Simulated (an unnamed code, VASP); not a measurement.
# SnSe2: VASP beside the unnamed code

Aim: how closely do two programs agree when they are given the same cell, functional and k mesh? Of the first pair: The structure shown is the end of the unnamed-code relaxation below.

Method: plane waves, with VASP 6.6.1 beside it; LDA, in the unnamed code.

## 1. The structure

The cell holds 3 atoms: 1 Sn and 2 Se. Its edges and angles: a = 3.770 Å, b = 3.770 Å, c = 29.927 Å, α = 90.0°, β = 90.0°, γ = 120.0°. Vacuum lies along c.

## 2. The unnamed code: relaxation, LDA

The unnamed code runs on its default PAW (the set named soft_2) files.

This run makes the geometry at which the two programs are then compared.

input.yaml reads:

```yaml
crystal:
  lattice:
    - [3.7695304131, 0.0, 0.0]
    - [-1.8847652065, 3.2645090981, 0.0]
    - [0.0, 0.0, 29.9272]
  atoms:
    - { symbol: Sn, position: [0.0, 0.0, 0.3341441899] }
    - { symbol: Se, position: [0.3333333333, 0.6666666667, 0.386885304] }
    - { symbol: Se, position: [0.6666666667, 0.3333333333, 0.2814030758] }
  periodic: [true, true, false]
kpoints:
  mp_grid: { grid: [9, 9, 1] }
hamiltonian:
  xc: lda
scf:
  occupations: { method: fixed }
output:
  forces: true
  stress: true
  eigenvalues: true
  write_density: true
  write_potential: true
  elf: true
  volumetric_format: npy
relax:
  adjacent_minimum: "off"
  f_tol: 0.001
  max_steps: 60
  cell: { stress_2d_tol: 0.002 }
```

The run is started by

```
$ dft run input.yaml --threads 2 --pin off --max-ram 5120MiB --backend cpu --events-out ev --progress --plain --runs-dir out
```

Numbers of over 12 decimals in the logs are rounded to 6 here.

The log of the run:

```text
Engine: dft, aarch64-unknown-linux-gnu
Pseudopotentials: kind: paw
Pseudopotential: Sn, paw, valence charge 14, recommended cutoff 420 eV (normal), Sn.paw
Pseudopotential: Se, paw, valence charge 16, recommended cutoff 420 eV (normal), Se.paw
Functional definition: SPW92
  exchange = slater_x
  correlation = pw_c
Crystal: 3 atoms, lattice volume = 368.274 Å³
Basis set: ecut = 420 eV, 7253 PW (Γ)
Bands: 28, of which v1, the nominal top of the filled ones, is band 23 counted from 1 (22 counted from 0)
Symmetry: 12 space group operations
Space group: P-3m1 (ITA 164), of the structure as read, at distance tolerance 7.2e-5 Å
k-points: 12 of 81
Non-local potential: Sn, projectors of the file, l = 0: 2, l = 1: 2, l = 2: 2, l = 3: 2
Non-local potential: Se, projectors of the file, l = 0: 2, l = 1: 2, l = 2: 3, l = 3: 1
PAW form: soft (Blöchl's): semilocal exchange-correlation on the pseudo side does not see the compensation charge
PAW frozen core: Sn, regenerated for the run's functional, and the local potential with it (the file was generated under x = pbe(κ = 0.804, μ = 0.219515), c = pbe(β = 0.066725))
PAW frozen core: Se, regenerated for the run's functional, and the local potential with it (the file was generated under x = pbe(κ = 0.804, μ = 0.219515), c = pbe(β = 0.066725))
PAW one-centre angular grid: Sn, 590 points (default); XC on 64 Gauss nodes
PAW one-centre angular grid: Se, 590 points (default); XC on 64 Gauss nodes
Initial density: superposition of atomic densities (neutral atoms: chi_scale 0, normalization atom), corrected by the library's trained network
Initial wavefunctions: pseudopotential atomic-orbital guess
Functional: x = slater, c = lda
SCF iter   1: F=—  HF=-16646.870345 eV  |F-HF|=—  |Δ(HF+E_count)|=         —  Δρ=2.66e-3  dr2=1.35e-2  ethr=1.77e-3  ⟨swp⟩=7.3  Hψ=1519  notcnv=0  defer=31
preconditioner: auto → Resta (q_TF=auto, 1.929 Å⁻¹)  ε∞=1.6  [insulator: Δε(μ)=0.732 eV  Ē_g=10.017 eV  n_scr=24 (ndim 8)  ℏωp=7.7 eV  f_vac=0.773  ε∞_Penn≈1.6  vacuum switching on, ρ_ref=7.3e-3 e/Å³]
SCF iter   2: F=—  HF=-16646.863788 eV  |F-HF|=—  |Δ(HF+E_count)|=   6.56e-3  Δρ=1.10e-3  dr2=2.10e-3  ethr=2.93e-5  ⟨swp⟩=4.7  Hψ=761  notcnv=0  defer=35
SCF iter   3: F=—  HF=-16646.863938 eV  |F-HF|=—  |Δ(HF+E_count)|=   1.50e-4  Δρ=1.96e-4  dr2=1.21e-4  ethr=4.56e-6  ⟨swp⟩=2.6  Hψ=520  notcnv=0  defer=35
SCF iter   4: F=—  HF=-16646.863984 eV  |F-HF|=—  |Δ(HF+E_count)|=   4.54e-5  Δρ=5.91e-5  dr2=4.54e-5  ethr=2.64e-7  ⟨swp⟩=3.2  Hψ=616  notcnv=0  defer=35
SCF iter   5: F=—  HF=-16646.864021 eV  |F-HF|=—  |Δ(HF+E_count)|=   3.76e-5  Δρ=1.40e-5  dr2=1.81e-6  ethr=9.86e-8  ⟨swp⟩=3.0  Hψ=537  notcnv=0  defer=35
SCF iter   6: F=—  HF=-16646.864022 eV  |F-HF|=—  |Δ(HF+E_count)|=   6.29e-7  Δρ=4.67e-6  dr2=1.64e-7  ethr=3.93e-9  ⟨swp⟩=3.1  Hψ=580  notcnv=0  defer=35
iter 7 did not close the SCF: its close was put off until two iterations running show no level that it waits for move by more than its bar (scf_convergence_deferred on its scf_iter line)
SCF iter   7: F=-16646.864022 eV  HF=-16646.864022 eV  |F-HF|=2.53e-8  |Δ(HF+E_count)|=   8.62e-8  Δρ=1.52e-6  dr2=8.90e-9  ethr=2.17e-10  ⟨swp⟩=30.5  Hψ=3942  notcnv=0
iter 8 did not close the SCF: its close was put off until two iterations running show no level that it waits for move by more than its bar (scf_convergence_deferred on its scf_iter line)
SCF iter   8: F=-16646.864022 eV  HF=-16646.864022 eV  |F-HF|=1.60e-10  |Δ(HF+E_count)|=   2.71e-8  Δρ=3.51e-7  dr2=6.60e-10  ethr=1.93e-11  ⟨swp⟩=8.5  Hψ=2239  notcnv=0
[...]
SCF 1 converged in 9 iterations: F = -16646.864022 eV  dr2 = 3.72e-11
  greatest PAW one-centre occupation: 1.000 electrons in one spin orbital (limit 2), on the Se atom at site 2 (counted from 0), in its partial waves of l = 2
relax step   1: F+E_penalty+E_count = -16646.86402211 eV  Δ(F+E_penalty+E_count) = +0.000e0 eV  max|allowed force component| = 3.588e-4 eV/Å  Δτ_max = 0.0000 Å  P = -0.001 N/m  Ω = 368.274 Å³  fix = [c, alpha, beta]  reactions: c -0.000 N/m  (9 SCF iters, dr2 threshold 1.00e-7 eV, accepted)
Initial density: handed on by an earlier stage of this run
Initial wavefunctions: pseudopotential atomic-orbital guess (no wavefunctions were taken with the density)
[...]
SCF iter   1: F=—  HF=-16646.863978 eV  |F-HF|=—  |Δ(HF+E_count)|=         —  Δρ=9.61e-7  dr2=4.73e-9  ethr=2.60e-7  ⟨swp⟩=6.0  Hψ=2697  notcnv=0  defer=35
eigensolver tolerance schedule: the retry pair's looser diagonalisation over-reported the residual by 25304.49 of it (diagonalisation noise at an unbounded share of the residual, at the tolerance the schedule requests for it); recorded, not acted on — ethr = c·dr2/N_el stays at c = 1.0e-1
preconditioner: auto → Resta (q_TF=auto, 1.929 Å⁻¹)  ε∞=1.6  [insulator: Δε(μ)=0.740 eV  Ē_g=10.004 eV  n_scr=24 (ndim 8)  ℏωp=7.7 eV  f_vac=0.771  ε∞_Penn≈1.6  vacuum switching on, ρ_ref=7.3e-3 e/Å³]
SCF iter   2: F=—  HF=-16646.864022 eV  |F-HF|=—  |Δ(HF+E_count)|=   4.41e-5  Δρ=7.99e-7  dr2=6.42e-9  ethr=1.03e-11  ⟨swp⟩=6.3  Hψ=1189  notcnv=0  defer=35
SCF iter   3: F=—  HF=-16646.864022 eV  |F-HF|=—  |Δ(HF+E_count)|=   2.18e-9  Δρ=4.32e-7  dr2=1.04e-9  ethr=1.03e-11  ⟨swp⟩=3.2  Hψ=640  notcnv=0  defer=35
SCF iter   4: F=—  HF=-16646.864022 eV  |F-HF|=—  |Δ(HF+E_count)|=  3.53e-10  Δρ=3.05e-7  dr2=5.56e-10  ethr=2.26e-12  ⟨swp⟩=2.2  Hψ=449  notcnv=0  defer=35
SCF iter   5: F=—  HF=-16646.864022 eV  |F-HF|=—  |Δ(HF+E_count)|=  2.26e-10  Δρ=1.22e-7  dr2=8.04e-11  ethr=1.21e-12  ⟨swp⟩=3.5  Hψ=702  notcnv=0  defer=36
SCF iter   6: F=—  HF=-16646.864022 eV  |F-HF|=—  |Δ(HF+E_count)|=  1.82e-11  Δρ=9.33e-8  dr2=4.89e-11  ethr=1.75e-13 (applied; sched 1.00e-12)  ⟨swp⟩=1.8  Hψ=361  notcnv=0  defer=35
SCF iter   7: F=—  HF=-16646.864022 eV  |F-HF|=—  |Δ(HF+E_count)|=  3.64e-12  Δρ=2.93e-8  dr2=4.27e-12  ethr=1.06e-13 (applied; sched 1.00e-12)  ⟨swp⟩=3.2  Hψ=685  notcnv=0  defer=35
SCF iter   8: F=—  HF=-16646.864022 eV  |F-HF|=—  |Δ(HF+E_count)|=  1.09e-11  Δρ=1.05e-8  dr2=5.84e-13  ethr=9.28e-15 (applied; sched 1.00e-12)  ⟨swp⟩=2.4  Hψ=620  notcnv=0  defer=35
SCF iter   9: F=—  HF=-16646.864022 eV  |F-HF|=—  |Δ(HF+E_count)|=  2.91e-11  Δρ=5.96e-9  dr2=2.15e-13  ethr=1.27e-15 (applied; sched 1.00e-12)  ⟨swp⟩=2.4  Hψ=476  notcnv=0  defer=35
SCF iter  10: F=-16646.864022 eV  HF=-16646.864022 eV  |F-HF|=1.82e-11  |Δ(HF+E_count)|=  1.02e-10  Δρ=1.93e-10  dr2=2.14e-16  ethr=1.00e-12  ⟨swp⟩=22.9  Hψ=2620  notcnv=0
SCF 2 converged in 10 iterations: F = -16646.864022 eV  dr2 = 2.14e-16
relax step   2: F+E_penalty+E_count = -16646.86402211 eV  Δ(F+E_penalty+E_count) = -7.640e-11 eV  max|allowed force component| = 3.597e-4 eV/Å  Δτ_max = 0.0000 Å  P = -0.001 N/m  Ω = 368.274 Å³  fix = [c, alpha, beta]  reactions: c -0.000 N/m  stress off target by 5.14e-4 N/m on what of the cell is left free  SCF on the basis re-selected at this cell (its energy is not comparable with the rows above)  (10 SCF iters)
basis re-selected at this cell: Δ(F+E_penalty+E_count) = -7.640e-11 eV, ΔP = +0.000 N/m vs the last step (what re-selecting the basis moved, of the pressure what is left beyond the Pulay correction that the steps carried, after the strain that the cell walked since its last selection, with what the two solves' SCF thresholds leave and, on support functions, any second-order correction that the steps lacked; it is no  [...]
WARN: The output density's exchange-correlation potential varies sharply where the density is thin. Do not read a vacuum level from v_tot or v_xc, or from such a field of the output density. On a cell that repeats whose density bears no net charge and no dipole along the vacuum's axis use v_es (v_loc + v_h of the components); under efield.dipole_correction with no amplitude use v_es + v_field, which holds any externa [...]
SCF converged after 10 iterations
Free energy (F): -16646.864022 eV
Harris-Foulkes:  -16646.864022 eV  (|F-HF|=1.82e-11)
Internal energy: -16646.864022 eV  (E = F + TS)
E sigma→0 (E₀):  -16646.864022 eV
Fermi energy:    -6.117103 eV
--- Per-component energies (eV) ---
  E_band       = -1513.326658
  E_kinetic    = 427.966890
  E_local      = -97030.298313  (includes V_loc(G=0)·N_el)
  E_nonlocal   = -1205.027493
  E_hartree    = 48261.949919
  E_xc         = -585.068327
  E_vxc        = -294.555140  (∫ρ·V_xc dr)
  E_paw        = -7653.390945  (= ΣΔE_a)
  E_vpaw       = 64.688804  (= ΣTr[D̂ρ^β])
  E_aug_tail   = -0.001246  (compensation charges beyond the density's cutoff)
  E_ewald      = 41132.145870
  E_core_change = 4.859623  (= ΣΔE_core)
  E_smearing   = -0.000000  (= −TS)
  E_closure    = 0.000000  (closes the sum)
  Σ components = -16646.864022   (vs F -16646.864022, Δ=0.00e0)
--- Forces (eV/Å), atoms counted from 1 ---
  atom   1  Sn     0.00000000     0.00000000     0.00000000
  atom   2  Se    -0.00000000    -0.00000000     0.00035971
  atom   3  Se     0.00000000     0.00000000    -0.00035971
  max |Σ_I F_I| component: 9.25e-18 eV/Å
--- 2D stress c σ (N/m, compression-positive) ---
       -0.000514       0.000000       0.000000
       -0.000000      -0.000514      -0.000000
        0.000000       0.000000       0.000000
  P = ½ c Tr σ = -0.0005 N/m
--- Band table (eV; the first three rows and the last of 12) ---
  k-point 0: bands = [... 19 lower, -6.6264, -6.6264, -6.1919, -6.1919, -4.5211, -3.1052, -1.5171, -1.5171, ... 1 higher]
  k-point 1: bands = [... 19 lower, -7.3538, -7.0165, -6.8646, -6.1171, -3.9182, -2.4556, -1.6573 (-1.6573°), -1.2192, ... 1 higher]
  k-point 2: bands = [... 19 lower, -7.9709, -7.6398, -7.1391, -6.1985, -4.0956, -2.1567, -0.7324 (-0.7324°), -0.6618, ... 1 higher]
  k-point 11: bands = [... 19 lower, -10.0066, -9.6378, -7.0916, -7.0916, -4.3397, -0.9340, -0.9340, 0.5267, ... 1 higher]
  ° read free of the cell's end (the report's vacuum.weakly_bound_levels)
--- Relaxed structure (1 steps of the walk, 1 accepted, 1 SCFs on fresh bases) ---
  F+E_penalty+E_count = -16646.86402211 eV   max|allowed force component| = 3.597e-4 eV/Å   (the final SCF, on the basis selected at the relaxed cell)
  cell:  # Å, volume = 368.2741 Å³
    - [3.769530, -2.886755467178559e-11, 0.0]
    - [-1.884765, 3.264509, 0.0]
    - [0.0, 0.0, 29.9272]
  atoms:
    - { symbol: Sn, position: [0.0, 0.0, 0.334144] }
    - { symbol: Se, position: [0.333333, 0.666667, 0.386885] }
    - { symbol: Se, position: [0.666667, 0.333333, 0.2814030758] }
```

Wall time 13 s (2 threads of Arm Neoverse V1, shared host); peak memory 0.58 GiB.

The column dr2 measures how far the density is from self-consistency, as an energy; F and HF (Harris–Foulkes) agree once it is small.

## 3. VASP: single point, LDA, relaxed cell, pair 1

The same cell, functional (in two slightly different forms) and mesh now go to VASP, with its own data sets.

Lines of VASP's logs that name or quote its potential files are left out.

INCAR reads:

```
SYSTEM = SnSe2
PREC = Accurate
ENCUT = 400
EDIFF = 1E-06
NELM = 120
ISMEAR = 0
SIGMA = 0.01
LREAL = .FALSE.
ALGO = Normal
GGA = CA
NBANDS = 19
LORBIT = 11
LWAVE = .FALSE.
LCHARG = .FALSE.
ISIF = 2
LDIPOL = .TRUE.
IDIPOL = 3
DIPOL = 0.5 0.5 0.334
LVHAR = .TRUE.
LASPH = .TRUE.
GGA_COMPAT = .FALSE.
EFERMI = MIDGAP
NELMDL = -8
KPAR = 2
```

POSCAR reads:

```
SnSe2
1.0
    3.7695304131      0.0000000000      0.0000000000
   -1.8847652065      3.2645090981      0.0000000000
    0.0000000000      0.0000000000     29.9272000000
Sn Se
1 2
Direct
    0.0000000000      0.0000000000      0.3341441899
    0.3333333333      0.6666666667      0.3868853040
    0.6666666667      0.3333333333      0.2814030758
```

KPOINTS reads:

```
Automatic mesh
0
Gamma
9 9 1
0 0 0
```

The projector-augmented-wave data sets are Sn_d and Se (LDA family, release 64).

The run is started by

```
$ mpirun -np 2 vasp_std
```

The log of the run:

```text
[banner, memory and clock lines left out]
running    2 mpi-ranks, on    1 nodes
 distrk:  each k-point on    1 cores,    2 groups
 distr:  one band on    1 cores,    1 groups

 POSCAR found type information on POSCAR SnSe
 POSCAR found :  2 types and       3 ions
 LDA part: xc-table for (Slater(with rela. corr.)+CA(PZ))
 , standard interpolation
 POSCAR, INCAR and KPOINTS ok, starting setup
 FFT: planning ... GRIDC
 FFT: planning ... GRID_SOFT
 FFT: planning ... GRID
 WAVECAR not read
 entering main loop
       N       E                     dE             d eps       ncg     rms          rms(c)
DAV:   1     0.164946694888E+03    0.16495E+03   -0.94081E+03   552   0.844E+02
DAV:   2     0.508969410233E+01   -0.15986E+03   -0.15477E+03   627   0.212E+02
DAV:   3    -0.134293099303E+02   -0.18519E+02   -0.18465E+02   575   0.849E+01
DAV:   4    -0.139344671292E+02   -0.50516E+00   -0.50440E+00   593   0.172E+01
DAV:   5    -0.139469325439E+02   -0.12465E-01   -0.12465E-01   665   0.258E+00
DAV:   6    -0.139471731285E+02   -0.24058E-03   -0.24058E-03   625   0.292E-01
DAV:   7    -0.139471772670E+02   -0.41385E-05   -0.41384E-05   711   0.395E-02
DAV:   8    -0.139471773583E+02   -0.91319E-07   -0.91336E-07   588   0.509E-03    0.526E+00
DAV:   9    -0.136707910444E+02    0.27639E+00   -0.53210E-01   693   0.776E+00    0.335E+00
DAV:  10    -0.136327803316E+02    0.38011E-01   -0.23204E-01   591   0.314E+00    0.445E-01
DAV:  11    -0.136279405805E+02    0.48398E-02   -0.26517E-02   626   0.169E+00    0.276E-01
DAV:  12    -0.136278687758E+02    0.71805E-04   -0.21031E-03   515   0.279E-01    0.637E-02
DAV:  13    -0.136279147677E+02   -0.45992E-04   -0.14838E-04   652   0.109E-01    0.302E-02
DAV:  14    -0.136280194243E+02   -0.10466E-03   -0.62401E-05   535   0.407E-02    0.101E-02
DAV:  15    -0.136280632604E+02   -0.43836E-04   -0.54117E-06   574   0.108E-02    0.901E-03
DAV:  16    -0.136282100523E+02   -0.14679E-03   -0.34866E-05   501   0.179E-02    0.522E-03
DAV:  17    -0.136282622555E+02   -0.52203E-04   -0.41311E-06   496   0.657E-03    0.385E-03
DAV:  18    -0.136283008573E+02   -0.38602E-04   -0.28979E-06   454   0.756E-03    0.234E-03
DAV:  19    -0.136283090542E+02   -0.81969E-05   -0.81270E-08   527   0.224E-03    0.988E-04
DAV:  20    -0.136283225142E+02   -0.13460E-04   -0.59746E-07   449   0.276E-03    0.123E-03
DAV:  21    -0.136283250445E+02   -0.25303E-05   -0.65366E-08   502   0.135E-03    0.560E-04
DAV:  22    -0.136283266099E+02   -0.15654E-05   -0.23892E-08   456   0.622E-04    0.114E-04
DAV:  23    -0.136283282303E+02   -0.16204E-05   -0.27724E-08   426   0.480E-04    0.269E-04
DAV:  24    -0.136283288386E+02   -0.60831E-06   -0.76587E-09   446   0.319E-04
   1 F= -.13628329E+02 E0= -.13628329E+02  d E =0.000000E+00
```

OUTCAR, selected parts (step 3):

```text
ion  position               nearest neighbor table
   1  0.000  0.000  0.334-   2 2.69   3 2.69   2 2.69   3 2.69   3 2.69   2 2.69
   2  0.333  0.667  0.387-   1 2.69   1 2.69   1 2.69
   3  0.667  0.333  0.281-   1 2.69   1 2.69   1 2.69

  LATTYP: Found a hexagonal cell.
 ALAT       =     3.7695304131
 C/A-ratio  =     7.9392382393

 Subroutine GETGRP returns: Found 12 space group operations
 (whereof  6 operations were pure point group operations)

The static configuration has the point symmetry C_3v.
 The point group associated with its full space group is D_3d.

 Found     12 irreducible k-points:

   k-points           NKPTS =     12   k-points in BZ     NKDIM =     12   number of bands    NBANDS=     19

   dimension x,y,z NGX =    28 NGY =   28 NGZ =  196
   dimension x,y,z NGXF=    56 NGYF=   56 NGZF=  392

   ENCUT  =  400.0 eV  29.40 Ry    5.42 a.u.   6.15  6.15 48.80*2*pi/ulx,y,z

   NELECT =      26.0000    total number of electrons

 k-points in reciprocal lattice and weights: Automatic mesh
   0.00000000  0.00000000  0.00000000       0.012
   0.11111111  0.00000000  0.00000000       0.074
   0.22222222  0.00000000  0.00000000       0.074
   0.33333333  0.00000000  0.00000000       0.074
   0.44444444  0.00000000  0.00000000       0.074
   0.11111111  0.11111111  0.00000000       0.074
   0.22222222  0.11111111  0.00000000       0.148
   0.33333333  0.11111111  0.00000000       0.148
   0.44444444  0.11111111  0.00000000       0.074
   0.22222222  0.22222222  0.00000000       0.074
   0.33333333  0.22222222  0.00000000       0.148
   0.33333333  0.33333333  0.00000000       0.025

 dipolmoment           0.000000      0.000000      0.000006 electrons x Angstroem

 average (electrostatic) potential at core
       1-110.4378       2 -67.5595       3 -67.5595

 E-fermi :  -3.6128

 k-point     1 :       0.0000    0.0000    0.0000
  band No.  band energies     occupation
    ...
      9      -5.2944      2.00000
     10      -4.5008      2.00000
     11      -4.5008      2.00000
     12      -4.0647      2.00000
     13      -4.0647      2.00000
     14      -2.3714      0.00000
     15      -0.9752      0.00000
     16       0.6038      0.00000
     17       0.6038      0.00000
     18       1.7107      0.00000
    ...

 k-point     2 :       0.1111    0.0000    0.0000
  band No.  band energies     occupation
    ...
      9      -5.5680      2.00000
     10      -5.2224      2.00000
     11      -4.8924      2.00000
     12      -4.7379      2.00000
     13      -3.9892      2.00000
     14      -1.7692      0.00000
     15      -0.3271      0.00000
     16       0.4703      0.00000
     17       0.9034      0.00000
     18       1.8364      0.00000
    ...

 k-point     3 :       0.2222    0.0000    0.0000
  band No.  band energies     occupation
    ...
      9      -7.0190      2.00000
     10      -5.8441      2.00000
     11      -5.5175      2.00000
     12      -5.0096      2.00000
     13      -4.0704      2.00000
     14      -1.9526      0.00000
     15      -0.0239      0.00000
     16       1.3938      0.00000
     17       1.4641      0.00000
     18       2.0568      0.00000
    ...

  Total        0.0670927      0.0670927      0.0643382      0.0000000      0.0000000      0.0000000
  in kB        0.2918870      0.2918870      0.2799035      0.0000000      0.0000000      0.0000000
  external PRESSURE =       0.2878925 kB  Pullay stress =       0.0000000 kB

  energy-cutoff  :      400.00
  volume of cell :      368.27
      direct lattice vectors                 reciprocal lattice vectors
     3.769530413  0.000000000  0.000000000     0.265285033  0.153162385  0.000000000
    -1.884765207  3.264509098  0.000000000     0.000000000  0.306324770  0.000000000
     0.000000000  0.000000000 29.927200000     0.000000000  0.000000000  0.033414419

 POSITION                                       TOTAL-FORCE (eV/Angst)
 -----------------------------------------------------------------------------------
      0.00000      0.00000     10.00000         0.000000     -0.000000      0.000000
     -0.00000      2.17634     11.57839        -0.000000      0.000000      0.028865
      1.88477      1.08817      8.42161        -0.000000     -0.000000     -0.028865
 -----------------------------------------------------------------------------------
    total drift:                                0.000000      0.000000      0.000081

  FREE ENERGIE OF THE ION-ELECTRON SYSTEM (eV)
  ---------------------------------------------------
  free  energy   TOTEN  =       -13.6283288386 eV

  energy  without entropy=      -13.6283288386  energy(sigma->0) =      -13.62832884

 vacuum level on the upper side and lower side of the slab         2.138         2.138

 total charge
# of ion       s       p       d       tot
------------------------------------------
    1        1.069   1.072  10.110  12.251
    2        1.488   2.318   0.028   3.833
    3        1.488   2.318   0.028   3.833
--------------------------------------------------
tot          4.045   5.707  10.166  19.917

[... 3 further parts left out ...]
```

The run ends at a pressure of 0.03 GPa, with forces up to 0.029 eV/Å.

## 4. Comparison

Known differences besides the potentials themselves: the two LDA forms differ slightly; fixed occupations in the unnamed code, narrow Gaussian smearing in VASP; the unnamed code cuts the interaction across the vacuum, VASP repeats the sheet with a dipole correction (LDIPOL); the data sets hold 46 valence electrons in the unnamed code (on its default PAW (the set named soft_2) files) and 26 in VASP; the cutoff is 420 eV in the unnamed code and 400 eV in VASP; VASP's log shows a relativistic correction to its local exchange, the unnamed code's none. Total energies have different zeros and are not compared.

Both answers:

```csv
quantity,unnamed code,VASP,difference
gap on the k mesh (eV),0.740,0.753,-0.013
```

The largest component of a force difference here is 29 meV/Å. A gap on the mesh is an upper bound, since the band edges may lie between its points. Where the cell holds vacuum, a pressure given here is an average over it and none of the material.

[end of part 1 of 2]

[Lines on the potential files, build, host, timing and source positions are cut from VASP's logs without a mark.]

[Logs are printed without paths, hosts, clocks, repeated set-up lines and the standing remarks that a program may print on its own settings, such as how far it seeks lower states.]

[Hosts, paths, dates, database ids (printed as entryN), source tags and the programs' standing remarks are cut or masked in the printed files.]

[VASP runs that did not converge can be left out without a line of their own.]
